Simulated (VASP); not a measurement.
# AlV3N3 (an interface model) in VASP: relaxation of the atoms with PBE

Aim: the relaxation of the atoms of AlV3N3 (an interface model) with PBE.

Program: VASP 6.6.1. These are calculated values, not measurements. Logs are shortened: lines on timing, memory, paths and dates and some standing lists are left out, and cuts for length are marked.

### 1 The crystal as given

The cell holds a interface, 7 atoms: a = 2.912 Å, b = 2.912 Å, c = 18.019 Å, α = 90.00°, β = 90.00°, γ = 90.00°.

The cell was built by a generator and needn't be a form met in nature.

### 2 Relaxation of the atoms, PBE

INCAR reads:

```
SYSTEM = AlV3N3
ALGO     = Normal         ! electronic algorithm
DIPOL    = 0.5 0.5 0.479
EDIFF    = 1E-6           ! SCF threshold, eV
EDIFFG   = -0.02          ! ionic threshold
ENCUT    = 520            ! plane-wave cutoff, eV
GGA      = PE             ! functional
IBRION   = 2              ! ionic algorithm
IDIPOL   = 3            
ISIF     = 2              ! what is computed and relaxed
ISMEAR   = 1              ! smearing method
KPAR     = 2            
LASPH    = .True.         ! aspherical terms in the spheres
LCHARG   = .False.        ! write CHGCAR
LDIPOL   = .True.       
LREAL    = .False.        ! projectors in reciprocal space
LWAVE    = .False.        ! write WAVECAR
NELM     = 120            ! most SCF steps
NSW      = 90             ! ionic steps
PREC     = Accurate       ! precision mode
SIGMA    = 0.1            ! smearing width, eV
```

KPOINTS reads:

```
k-points
0
Gamma
  11 11 1
  0 0 0
```

POSCAR reads:

```
AlV3N3
1.0
    2.9124880100      0.0000000000      0.0000000000
    0.0000000000      2.9124880100      0.0000000000
    0.0000000000      0.0000000000     18.0188800000
V N Al
3 3 1
Selective dynamics
Direct
    0.0000000000      0.0000000000      0.3329840700  F F F
    0.5000000000      0.5000000000      0.4472775200  T T T
    0.0000000000      0.0000000000      0.5615709700  T T T
    0.5000000000      0.5000000000      0.3329840700  F F F
    0.0000000000      0.0000000000      0.4472775200  T T T
    0.5000000000      0.5000000000      0.5615709700  T T T
    0.5000000000      0.5000000000      0.6670159300  T T T
```

Potentials or basis: VASP PAW PBE potentials, release 64 (V_sv, N, Al).

The run is started by

```bash
> cat potpaw_PBE.64/V_sv/POTCAR potpaw_PBE.64/N/POTCAR potpaw_PBE.64/Al/POTCAR > POTCAR
> mpirun -np 2 vasp_std > vasp.out
```

OUTCAR:

```text
SYSTEM = AlV3N3
   EDIFF = 1E-6
   EDIFFG = -0.02
   ENCUT = 520
   GGA = PE
   IBRION = 2
   ISIF = 2
   ISMEAR = 1
   LASPH = .True.
   LREAL = .False.
   NELM = 120
   NSW = 90
   PREC = Accurate

 ion  position               nearest neighbor table
   1  0.000  0.000  0.333-   5 2.06   4 2.06   4 2.06   4 2.06   4 2.06   2 2.91   2 2.91   2 2.91
                             2 2.91
   2  0.500  0.500  0.447-   4 2.06   6 2.06   5 2.06   5 2.06   5 2.06   5 2.06   3 2.91   3 2.91
                             1 2.91   3 2.91   1 2.91   1 2.91   3 2.91   1 2.91
   3  0.000  0.000  0.562-   5 2.06   6 2.06   6 2.06   6 2.06   6 2.06   7 2.80   7 2.80   7 2.80
                             7 2.80   2 2.91   2 2.91   2 2.91   2 2.91
   4  0.500  0.500  0.333-   2 2.06   1 2.06   1 2.06   1 2.06   1 2.06
   5  0.000  0.000  0.447-   1 2.06   3 2.06   2 2.06   2 2.06   2 2.06   2 2.06
   6  0.500  0.500  0.562-   7 1.90   2 2.06   3 2.06   3 2.06   3 2.06   3 2.06
   7  0.500  0.500  0.667-   6 1.90   3 2.80   3 2.80   3 2.80   3 2.80

  LATTYP: Found a simple tetragonal cell.
 ALAT       =     2.9124880100
 C/A-ratio  =     6.1867653835

  Lattice vectors:

 A1 = (   2.9124880100,   0.0000000000,   0.0000000000)
 A2 = (   0.0000000000,   2.9124880100,   0.0000000000)
 A3 = (   0.0000000000,   0.0000000000,  18.0188800000)

Analysis of symmetry for initial positions (statically):
=====================================================================
 Subroutine PRICEL returns:
 Original cell was already a primitive cell.

 Routine SETGRP: Setting up the symmetry group for a
 simple tetragonal supercell.

 Subroutine GETGRP returns: Found  8 space group operations
 (whereof  8 operations were pure point group operations)
 out of a pool of 16 trial point group operations.

The static configuration has the point symmetry C_4v.

Analysis of symmetry for dynamics (positions and initial velocities):
=====================================================================
 Subroutine PRICEL returns:
 Original cell was already a primitive cell.

 Routine SETGRP: Setting up the symmetry group for a
 simple tetragonal supercell.

 Subroutine GETGRP returns: Found  8 space group operations
 (whereof  8 operations were pure point group operations)
 out of a pool of 16 trial point group operations.

The dynamic configuration has the point symmetry C_4v.

Analysis of constrained symmetry for selective dynamics:
=====================================================================
 Subroutine PRICEL returns:
 Original cell was already a primitive cell.

 Routine SETGRP: Setting up the symmetry group for a
 simple tetragonal supercell.

 Subroutine GETGRP returns: Found  8 space group operations
 (whereof  8 operations were pure point group operations)
 out of a pool of 16 trial point group operations.

The constrained configuration has the point symmetry C_4v.

 Subroutine INISYM returns: Found  8 space group operations
 (whereof  8 operations are pure point group operations),
 and found     1 'primitive' translations

----------------------------------------------------------------------------------------

                                     Primitive cell

  volume of cell :     152.8467

  direct lattice vectors                    reciprocal lattice vectors
     2.912488010  0.000000000  0.000000000     0.343349053  0.000000000  0.000000000
     0.000000000  2.912488010  0.000000000     0.000000000  0.343349053  0.000000000
     0.000000000  0.000000000 18.018880000     0.000000000  0.000000000  0.055497345

  length of vectors
     2.912488010  2.912488010 18.018880000     0.343349053  0.343349053  0.055497345

  position of ions in fractional coordinates (direct lattice)
     0.000000000  0.000000000  0.332984070
     0.500000000  0.500000000  0.447277520
     0.000000000  0.000000000  0.561570970
     0.500000000  0.500000000  0.332984070
[... 87 lines left out ...]
   ISIF   =      2    stress and relaxation
   ISYM   =      2    0-nonsym 1-usesym 2-fastsym
   POTIM  = 0.5000    time-step for ionic-motion
   TEBEG  =    0.0;   TEEND  =   0.0 temperature during run
   PSTRESS=    0.0 pullay stress
   NELECT =      57.0000    total number of electrons
   NUPDOWN=      -1.0000    fix difference up-down
   EMIN   =  10.00;   EMAX   =-10.00  energy-range for DOS
   EFERMI =   0.00;   METHOD = LEGACY
   ISMEAR =     1;   SIGMA  =   0.10  broadening in eV -4-tet -1-fermi 0-gaus
   EFERMI_NEDOS =   21; number of points for ismear=-14 and -15
   IALGO  =     38    algorithm
   IMIX   =      4    mixing-type and parameters
     AMIX     =   0.40;   BMIX     =  1.00
     AMIX_MAG =   1.60;   BMIX_MAG =  1.00
  volume/ion in A,a.u.               =      21.84       147.35
  Fermi-wavevector in a.u.,A,eV,Ry     =   1.178368  2.226793 18.892398  1.388552
  Thomas-Fermi vector in A             =   2.314699
   LORBIT       =      0    0 simple, 1 ext, 2 COOP (PROOUT), +10 PAW based schemes
   GGA     = PE    functional components
   LHFCALC =     F    Hartree Fock is set to
   AEXX    =    0.0000 exact exchange contribution
   IVDW    =     0    specifies the selected vdW correction
   LEPSILON=     F    determine dielectric tensor
   LRPA    =     F    only Hartree local field effects (RPA)
 conjugate gradient relaxation of ions
 non-spin polarized calculation
 Methfessel and Paxton  Order N= 1 SIGMA  =   0.10
  energy-cutoff  :      520.00
  volume of cell :      152.85
 maximum number of plane-waves:      4154
 NGX is ok and might be reduce to    24
   NGX = 11   NGY = 11   NGZ = 67

--------------------------------------- Ionic step        1  -------------------------------------------

 number of electron      57.0000009 magnetization

 Free energy of the ion-electron system (eV)
  ---------------------------------------------------
  ext. energy  EPLUGINS =         0.00000000
  ---------------------------------------------------
  free energy    TOTEN  =       -60.14847681 eV

  energy without entropy =      -60.14717760  energy(sigma->0) =      -60.14804374

------------------------ aborting loop because EDIFF is reached ----------------------------------------

  FORCE on cell =-STRESS in cart. coord.  units (eV):
  Direction    XX          YY          ZZ          XY          YZ          ZX
  --------------------------------------------------------------------------------------
  -------------------------------------------------------------------------------------
  Total       -3.8080745     -3.8080745      0.6402179      0.0000000      0.0000000      0.0000000
  in kB      -39.9171873    -39.9171873      6.7109233      0.0000000      0.0000000      0.0000000
  external PRESSURE =     -24.3744837 kB  Pullay stress =       0.0000000 kB
[... 63 lines left out ...]
  FREE ENERGIE OF THE ION-ELECTRON SYSTEM (eV)
  ---------------------------------------------------
  free  energy   TOTEN  =       -60.2610523032 eV

  energy  without entropy=      -60.2622192108  energy(sigma->0) =      -60.26144127

 dipolmoment           0.000000      0.000000     -0.036893 electrons x Angstroem

--------------------------------------- Ionic step        3  -------------------------------------------

 number of electron      57.0000009 magnetization

------------------------ aborting loop because EDIFF is reached ----------------------------------------
[... 30 lines left out ...]
  FREE ENERGIE OF THE ION-ELECTRON SYSTEM (eV)
  ---------------------------------------------------
  free  energy   TOTEN  =       -60.3102473560 eV

  energy  without entropy=      -60.3120241469  energy(sigma->0) =      -60.31083962

[... ionic steps 4 to 11 ...]

--------------------------------------- Ionic step       12  -------------------------------------------

 number of electron      57.0000009 magnetization

------------------------ aborting loop because EDIFF is reached ----------------------------------------
[... 38 lines left out ...]
 number of electron      57.0000009 magnetization

------------------------ aborting loop because EDIFF is reached ----------------------------------------

 vacuum level on the upper side and lower side of the slab       (xc-potential included)         0.004        -0.594

  FORCE on cell =-STRESS in cart. coord.  units (eV):
  Direction    XX          YY          ZZ          XY          YZ          ZX
  --------------------------------------------------------------------------------------
  -------------------------------------------------------------------------------------
  Total       -4.3468595     -4.3468595      0.1167393      0.0000000      0.0000000      0.0000000
  in kB      -45.5648659    -45.5648659      1.2236908      0.0000000      0.0000000      0.0000000
  external PRESSURE =     -29.9686804 kB  Pullay stress =       0.0000000 kB
[... 28 lines left out ...]
--------------------------------------- Ionic step       14  -------------------------------------------

 number of electron      57.0000009 magnetization

 dipolmoment           0.000000      0.000000      0.032753 electrons x Angstroem

 Free energy of the ion-electron system (eV)
  ---------------------------------------------------
  ext. energy  EPLUGINS =         0.00000000
  ---------------------------------------------------
  free energy    TOTEN  =       -60.37530317 eV

  energy without entropy =      -60.37834220  energy(sigma->0) =      -60.37631618

 E-fermi :   2.9109     XC(G=0):  -6.8654

 val. band max:        2.8911720101   @ k =   0.3636   0.0000   0.0000
 cond. band min:       2.9171052091   @ k =   0.2727   0.0909   0.0000
 fundamental gap:      0.0259331991
 Fermi energy:         2.9108501901

 k-point     1 :       0.0000    0.0000    0.0000
  band No.  band energies     occupation
      1     -62.3883      2.00000
      2     -62.2988      2.00000
      3     -62.2221      2.00000
      4     -36.3206      2.00000
      5     -36.1752      2.00000
      6     -36.1752      2.00000
[... 766 lines left out ...]
     33       4.2759     -0.00000
     34       4.2926     -0.00000

------------------------ aborting loop because EDIFF is reached ----------------------------------------

 vacuum level on the upper side and lower side of the slab       (xc-potential included)        -0.025        -0.630

  FORCE on cell =-STRESS in cart. coord.  units (eV):
  Direction    XX          YY          ZZ          XY          YZ          ZX
  --------------------------------------------------------------------------------------
  -------------------------------------------------------------------------------------
  Total       -4.3812221     -4.3812221      0.0000247      0.0000000      0.0000000      0.0000000
  in kB      -45.9250635    -45.9250635      0.0002591      0.0000000      0.0000000      0.0000000
  external PRESSURE =     -30.6166227 kB  Pullay stress =       0.0000000 kB
[... 22 lines left out ...]
  FREE ENERGIE OF THE ION-ELECTRON SYSTEM (eV)
  ---------------------------------------------------
  free  energy   TOTEN  =       -60.3753031651 eV

  energy  without entropy=      -60.3783421968  energy(sigma->0) =      -60.37631618

 reached required accuracy - stopping structural energy minimisation

 vacuum level on the upper side and lower side of the slab         6.734         6.116
```

Wall time 13 min (2 MPI ranks of Intel Xeon Platinum 8488C (Sapphire Rapids), shared host); peak memory 0.32 GiB.

What came out:

```yaml
Free_energy: -60.3753 eV
Energy_gained_by_relaxing: 32.4 meV/atom
Ionic_steps: 14
Band_gap_on_the_k_mesh: none (metal or under the smearing width)
```

Step by step:
| step | energy change (eV) | largest force (eV/Å) | pressure (GPa) |
| --- | --- | --- | --- |
| 1 | 0.0000 | 2.2920 | -2.44 |
| 2 | -0.1126 | 2.1430 | -2.83 |
| 3 | -0.1618 | 1.7790 | -3.02 |
| 4 | -0.1640 | 1.8442 | -3.04 |
| 5 | -0.2136 | 1.6832 | -2.96 |
| 6 | -0.2177 | 1.6791 | -2.88 |
| 7 | -0.2252 | 1.5895 | -2.84 |
| 8 | -0.2255 | 1.5680 | -2.82 |
| 9 | -0.2264 | 1.5372 | -2.88 |
| 10 | -0.2264 | 1.5314 | -2.89 |
| 11 | -0.2266 | 1.5184 | -2.94 |
| 12 | -0.2267 | 1.5132 | -2.96 |
| 13 | -0.2267 | 1.5086 | -3.00 |
| 14 | -0.2268 | 1.4990 | -3.06 |

Final structure:
```yaml
crystal:
  lattice:
    - [2.91249, 0.00000, 0.00000]
    - [0.00000, 2.91249, 0.00000]
    - [0.00000, 0.00000, 18.01888]
  atoms:
    - { symbol: V, position: [0.00000, 0.00000, 0.33298] }
    - { symbol: V, position: [0.50000, 0.50000, 0.44632] }
    - { symbol: V, position: [0.00000, 0.00000, 0.55203] }
    - { symbol: N, position: [0.50000, 0.50000, 0.33298] }
    - { symbol: N, position: [0.00000, 0.00000, 0.44197] }
    - { symbol: N, position: [0.50000, 0.50000, 0.56519] }
    - { symbol: Al, position: [0.50000, 0.50000, 0.67614] }
```

Levels at points of the mesh, in eV from the Fermi level:
```
           k point  band 25  band 26  band 27  band 28  band 29  band 30  band 31  band 32
(0.00, 0.00, 0.00)    -2.54    -2.47    -2.47    -1.64    -0.74    -0.74    -0.55    -0.30
```

Caveat: the run has no spin polarisation. With open d or f shells a metallic result of PBE can be an artefact of self-interaction; +U or a hybrid may open a gap.
